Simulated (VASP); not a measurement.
# GaWSe2N (an interface model) in VASP: single point with r2SCAN+rVV10

Aim: the single point of GaWSe2N (an interface model) with r2SCAN+rVV10.

Program: VASP 6.6.1. These are calculated values, not measurements. Logs are shortened: lines on timing, memory, paths and dates and some standing lists are left out, and cuts for length are marked.

## (1) The structure

The cell holds a interface, 5 atoms: a = 3.238 Å, b = 3.238 Å, c = 21.560 Å, α = 90.00°, β = 90.00°, γ = 120.00°.

The cell was built by a generator and needn't be a form met in nature.

## (2) Single point, r2SCAN+rVV10

Input file POSCAR:

```
GaWSe2N
1.0
    3.2384901340      0.0000000000      0.0000000000
   -1.6192450670      2.8046147259      0.0000000000
    0.0000000000      0.0000000000     21.5600000000
Se W Ga N
2 1 1 1
Direct
    0.6666666667      0.3333333333      0.3460095306
    0.6666666667      0.3333333333      0.5025025657
    0.3333333333      0.6666666667      0.4242550068
    0.3333333333      0.6666666667      0.6542400182
    0.0000000000      0.0000000000      0.6546255316
```

Input file INCAR.step1:

```
PREC = Accurate ; ENCUT = 520
ISMEAR = 0 ; SIGMA = 0.04
LREAL = False ; LASPH = True
NELM = 100 ; LDIPOL = True
IDIPOL = 3 ; DIPOL = 0.5 0.5 0.516
NBANDS = 30 ; GGA = PE
ALGO = Normal ; EDIFF = 1E-4
LWAVE = True ; LCHARG = False
```

Input file INCAR.step2:

```
PREC = Accurate ; ENCUT = 520
EDIFF = 1E-6 ; ISMEAR = 0
SIGMA = 0.04 ; LREAL = False
LASPH = True ; NELM = 100
ALGO = Normal ; ISIF = 2
LWAVE = False ; LCHARG = False
LDIPOL = True ; IDIPOL = 3
DIPOL = 0.5 0.5 0.516 ; METAGGA = R2SCAN
LMIXTAU = True ; LUSE_VDW = True
IVDW_NL = 2 ; BPARAM = 11.95
CPARAM = 0.0093 ; NBANDS = 30
ISTART = 1
```

Input file KPOINTS:

```
regular mesh
0
Gamma
  12 12 1
```

Potentials or basis: VASP PAW PBE potentials, release 64 (Se, W_sv, Ga_d, N).

Started as:

```
> cat potpaw_PBE.64/Se/POTCAR potpaw_PBE.64/W_sv/POTCAR potpaw_PBE.64/Ga_d/POTCAR potpaw_PBE.64/N/POTCAR > POTCAR
> cp INCAR.step1 INCAR
> mpirun -np 1 vasp_std > vasp.out
> cp INCAR.step2 INCAR
> mpirun -np 1 vasp_std > vasp.out
```

OUTCAR:

```text
PREC = Accurate
   ENCUT = 520
   EDIFF = 1E-6
   ISMEAR = 0
   LREAL = False
   LASPH = True
   NELM = 100
   ISIF = 2
   METAGGA = R2SCAN
   IVDW_NL = 2
   BPARAM = 11.95
   ISTART = 1

 ion  position               nearest neighbor table
   1  0.667  0.333  0.346-   3 2.52   3 2.52   3 2.52
   2  0.667  0.333  0.503-   3 2.52   3 2.52   3 2.52
   3  0.333  0.667  0.424-   1 2.52   1 2.52   1 2.52   2 2.52   2 2.52   2 2.52
   4  0.333  0.667  0.654-   5 1.87   5 1.87   5 1.87
   5  0.000  0.000  0.655-   4 1.87   4 1.87   4 1.87

  LATTYP: Found a hexagonal cell.
 ALAT       =     3.2384901340
 C/A-ratio  =     6.6574234004

  Lattice vectors:

 A1 = (   3.2384901340,   0.0000000000,   0.0000000000)
 A2 = (  -1.6192450670,   2.8046147259,   0.0000000000)
 A3 = (   0.0000000000,   0.0000000000,  21.5600000000)

Analysis of symmetry for initial positions (statically):
=====================================================================
 Subroutine PRICEL returns:
 Original cell was already a primitive cell.

 Routine SETGRP: Setting up the symmetry group for a
 hexagonal supercell.

 Subroutine GETGRP returns: Found  6 space group operations
 (whereof  6 operations were pure point group operations)
 out of a pool of 24 trial point group operations.

The static configuration has the point symmetry C_3v.

Analysis of symmetry for dynamics (positions and initial velocities):
=====================================================================
 Subroutine PRICEL returns:
 Original cell was already a primitive cell.

 Routine SETGRP: Setting up the symmetry group for a
 hexagonal supercell.

 Subroutine GETGRP returns: Found  6 space group operations
 (whereof  6 operations were pure point group operations)
 out of a pool of 24 trial point group operations.

The dynamic configuration has the point symmetry C_3v.

 Subroutine INISYM returns: Found  6 space group operations
 (whereof  6 operations are pure point group operations),
 and found     1 'primitive' translations

----------------------------------------------------------------------------------------

                                     Primitive cell

  volume of cell :     195.8234

  direct lattice vectors                    reciprocal lattice vectors
     3.238490134  0.000000000  0.000000000     0.308785872  0.178277606  0.000000000
    -1.619245067  2.804614726  0.000000000     0.000000000  0.356555213  0.000000000
     0.000000000  0.000000000 21.560000000     0.000000000  0.000000000  0.046382189

  length of vectors
     3.238490134  3.238490134 21.560000000     0.356555213  0.356555213  0.046382189

  position of ions in fractional coordinates (direct lattice)
     0.666666667  0.333333333  0.346009531
     0.666666667  0.333333333  0.502502566
     0.333333333  0.666666667  0.424255007
     0.333333333  0.666666667  0.654240018
     0.000000000  0.000000000  0.654625532

  ion indices of the primitive-cell ions
   primitive index   ion index
                 1           1
                 2           2
                 3           3
                 4           4
                 5           5

----------------------------------------------------------------------------------------

 KPOINTS: regular mesh

Automatic generation of k-mesh.
 Grid dimensions read from file:
 generate k-points for:   12   12    1

 Generating k-lattice:

  Cartesian coordinates                     Fractional coordinates (reciprocal lattice)
     0.025732156  0.014856467  0.000000000     0.083333333  0.000000000  0.000000000
     0.000000000  0.029712934  0.000000000     0.000000000  0.083333333  0.000000000
     0.000000000  0.000000000  0.046382189     0.000000000  0.000000000  1.000000000

  Length of vectors
     0.029712934  0.029712934  0.046382189

  Shift w.r.t. Gamma in fractional coordinates (k-lattice)
     0.000000000  0.000000000  0.000000000

 Subroutine IBZKPT returns following result:
 ===========================================

 Found     19 irreducible k-points:

 Following reciprocal coordinates:
            Coordinates               Weight
  0.000000  0.000000  0.000000      1.000000
  0.083333 -0.000000  0.000000      6.000000
  0.166667  0.000000  0.000000      6.000000
  0.250000 -0.000000  0.000000      6.000000
  0.333333 -0.000000  0.000000      6.000000
  0.416667 -0.000000  0.000000      6.000000
[... 11 lines left out ...]
  0.333333  0.250000  0.000000     12.000000
  0.333333  0.333333  0.000000      2.000000
   k-points           NKPTS =     19   k-points in BZ     NKDIM =     19   number of bands    NBANDS=     30
   number of dos      NEDOS =    301   number of ions     NIONS =      5
   total plane-waves  NPLWV =  92160
   dimension x,y,z NGX =    24 NGY =   24 NGZ =  160
   dimension x,y,z NGXF=    48 NGYF=   48 NGZF=  320
   ions per type =               2   1   1   1
   NGX,Y,Z   is equivalent  to a cutoff of  12.32, 12.32, 12.34 a.u.
   NGXF,Y,Z  is equivalent  to a cutoff of  24.64, 24.64, 24.67 a.u.
 SYSTEM =  unknown system
   PREC   = accura    normal or accurate (medium, high low for compatibility)
   ISTART =      1    job   : 0-new  1-cont  2-samecut
   ICHARG =      0    charge: 1-file 2-atom 10-const
   ISPIN  =      1    spin polarized calculation?
   LNONCOLLINEAR =      F non collinear calculations
   LSORBIT =      F    spin-orbit coupling
   LASPH  =      T    aspherical Exc in radial PAW
   ENCUT  =  520.0 eV  38.22 Ry    6.18 a.u.   6.02  6.02 40.09*2*pi/ulx,y,z
   NELM   =    100;   NELMIN=  2; NELMDL=  0     # of ELM steps
   EDIFF  = 0.1E-05   stopping-criterion for ELM
   LREAL  =      F    real-space projection
   EDIFFG = 0.1E-04   stopping-criterion for IOM
   NSW    =      0    number of steps for IOM
   IBRION =     -1    ionic relax: 0-MD 1-quasi-New 2-CG
   NFREE  =      0    steps in history (QN), initial steepest desc. (CG)
   ISIF   =      2    stress and relaxation
   ISYM   =      2    0-nonsym 1-usesym 2-fastsym
   POTIM  = 0.5000    time-step for ionic-motion
   TEBEG  =    0.0;   TEEND  =   0.0 temperature during run
   PSTRESS=    0.0 pullay stress
   NELECT =      44.0000    total number of electrons
   NUPDOWN=      -1.0000    fix difference up-down
   EMIN   =  10.00;   EMAX   =-10.00  energy-range for DOS
   EFERMI =   0.00;   METHOD = LEGACY
   ISMEAR =     0;   SIGMA  =   0.04  broadening in eV -4-tet -1-fermi 0-gaus
   EFERMI_NEDOS =   21; number of points for ismear=-14 and -15
   IALGO  =     38    algorithm
   IMIX   =      4    mixing-type and parameters
     AMIX     =   0.40;   BMIX     =  1.00
     AMIX_MAG =   1.60;   BMIX_MAG =  1.00
  volume/ion in A,a.u.               =      39.16       264.30
  Fermi-wavevector in a.u.,A,eV,Ry     =   0.995262  1.880773 13.477210  0.990547
  Thomas-Fermi vector in A             =   2.127270
   LORBIT       =      0    0 simple, 1 ext, 2 COOP (PROOUT), +10 PAW based schemes
   METAGGA = R2SCAN    functional components
   LHFCALC =     F    Hartree Fock is set to
   AEXX    =    0.0000 exact exchange contribution
   IVDW_NL    =     2    kernel type
   BPARAM     =11.9500
   IVDW    =     0    specifies the selected vdW correction
   LEPSILON=     F    determine dielectric tensor
   LRPA    =     F    only Hartree local field effects (RPA)
 non-spin polarized calculation
 Gauss-broadening in eV      SIGMA  =   0.04
  energy-cutoff  :      520.00
  volume of cell :      195.82
 maximum number of plane-waves:      5352
   NGX = 13   NGY = 13   NGZ = 81

 number of electron      43.9999987 magnetization

 dipolmoment           0.000000      0.000000     -0.003942 electrons x Angstroem

 Free energy of the ion-electron system (eV)
  ---------------------------------------------------
  ext. energy  EPLUGINS =         0.00000000
  ---------------------------------------------------
  free energy    TOTEN  =      -101.48584250 eV

  energy without entropy =     -101.48584250  energy(sigma->0) =     -101.48584250

 E-fermi :  -0.3217     XC(G=0):  -5.5716

 val. band max:       -0.5823506261   @ k =   0.3333   0.3333   0.0000
 cond. band min:       1.1857846047   @ k =   0.1667   0.1667   0.0000
 fundamental gap:      1.7681352308
 Fermi energy:        -0.3217305841

 k-point     1 :       0.0000    0.0000    0.0000
  band No.  band energies     occupation
      1     -76.5168      2.00000
      2     -40.1568      2.00000
      3     -39.9693      2.00000
      4     -39.9693      2.00000
      5     -16.9077      2.00000
      6     -16.2600      2.00000
[... 22 lines left out ...]
     29       4.4529      0.00000
     30       5.3373      0.00000

 k-point     2 :       0.0833   -0.0000    0.0000
  band No.  band energies     occupation
      1     -76.5158      2.00000
      2     -40.1528      2.00000
      3     -39.9895      2.00000
      4     -39.9740      2.00000
      5     -16.8548      2.00000
      6     -16.1435      2.00000
[... 22 lines left out ...]
     29       4.6546      0.00000
     30       5.6253      0.00000

 k-point     3 :       0.1667    0.0000    0.0000
  band No.  band energies     occupation
      1     -76.5131      2.00000
      2     -40.1421      2.00000
      3     -40.0444      2.00000
      4     -39.9868      2.00000
      5     -16.7140      2.00000
      6     -15.8085      2.00000
[... 22 lines left out ...]
     29       5.0545      0.00000
     30       5.9631      0.00000

 k-point     4 :       0.2500   -0.0000    0.0000
  band No.  band energies     occupation
      1     -76.5093      2.00000
      2     -40.1274      2.00000
      3     -40.1185      2.00000
      4     -40.0043      2.00000
      5     -16.5343      2.00000
      6     -15.3014      2.00000
[... 451 lines left out ...]
     29       6.4881      0.00000
     30       7.3835      0.00000

 k-point    18 :       0.3333    0.2500    0.0000
  band No.  band energies     occupation
      1     -76.5005      2.00000
      2     -40.2129      2.00000
      3     -40.1247      2.00000
      4     -40.0924      2.00000
      5     -16.1811      2.00000
      6     -14.7556      2.00000
[... 22 lines left out ...]
     29       6.5170      0.00000
     30       7.0858      0.00000

 k-point    19 :       0.3333    0.3333    0.0000
  band No.  band energies     occupation
      1     -76.5000      2.00000
      2     -40.1890      2.00000
      3     -40.1609      2.00000
      4     -40.0905      2.00000
      5     -16.1619      2.00000
      6     -14.7585      2.00000
[... 22 lines left out ...]
     29       6.3583      0.00000
     30       6.8925      0.00000

------------------------ aborting loop because EDIFF is reached ----------------------------------------

 vacuum level on the upper side and lower side of the slab       (xc-potential included)        -0.044         0.033

  FORCE on cell =-STRESS in cart. coord.  units (eV):
  Direction    XX          YY          ZZ          XY          YZ          ZX
  --------------------------------------------------------------------------------------
  -------------------------------------------------------------------------------------
  Total        0.3270196      0.3270196      0.2693468      0.0000000      0.0000000      0.0000000
  in kB        2.6755916      2.6755916      2.2037277      0.0000000      0.0000000      0.0000000
  external PRESSURE =       2.5183037 kB  Pullay stress =       0.0000000 kB

 VOLUME and BASIS-vectors are now :
 -----------------------------------------------------------------------------
  energy-cutoff  :      520.00
  volume of cell :      195.82
      direct lattice vectors                 reciprocal lattice vectors
     3.238490134  0.000000000  0.000000000     0.308785872  0.178277606  0.000000000
    -1.619245067  2.804614726  0.000000000     0.000000000  0.356555213  0.000000000
     0.000000000  0.000000000 21.560000000     0.000000000  0.000000000  0.046382189

 POSITION                                       TOTAL-FORCE (eV/Angst)
 -----------------------------------------------------------------------------------
      1.61925      0.93487      7.45997         0.000000     -0.000000     -0.085747
      1.61925      0.93487     10.83396        -0.000000     -0.000000      0.092713
     -0.00000      1.86974      9.14694        -0.000000     -0.000000      0.006005
     -0.00000      1.86974     14.10541         0.000000     -0.000000     -0.020109
      0.00000      0.00000     14.11373        -0.000000      0.000000      0.007138
 -----------------------------------------------------------------------------------
    total drift:                               -0.000021      0.000012     -0.023448

  FREE ENERGIE OF THE ION-ELECTRON SYSTEM (eV)
  ---------------------------------------------------
  free  energy   TOTEN  =      -101.4858424961 eV

  energy  without entropy=     -101.4858424961  energy(sigma->0) =     -101.48584250

 vacuum level on the upper side and lower side of the slab         4.562         4.644
```

Run time: 7.8 min. Hardware: 1 thread of Intel Xeon Platinum 8488C (Sapphire Rapids), shared host; peak memory 0.72 GiB.

What came out:

```
Free energy            : -101.4858 eV
Largest force          : 0.093 eV/Å
Band gap on the k mesh : 1.77 eV, indirect (least direct gap 1.93 eV)
```

Forces on the atoms (eV/Å):
```
Se   0.000  0.000 -0.086
Se   0.000  0.000  0.093
W    0.000  0.000  0.006
Ga   0.000  0.000 -0.020
N    0.000  0.000  0.007
```

Levels at points of the mesh, in eV from the valence-band top:
```csv
k point,band 20,band 21,band 22,band 23,band 24,band 25
"(0.00, 0.00, 0.00)",-0.78,-0.78,-0.51,2.30,3.26,3.26
"(0.50, 0.00, 0.00)",-1.21,-0.92,-0.79,2.78,3.00,3.68
```

Caveat: the PAW data sets were made with another functional, which shifts forces and pressure a little; spin-orbit coupling is left out, which moves the levels of the heavy elements. r2SCAN opens gaps a little over a GGA but as a rule still falls short of measured ones.
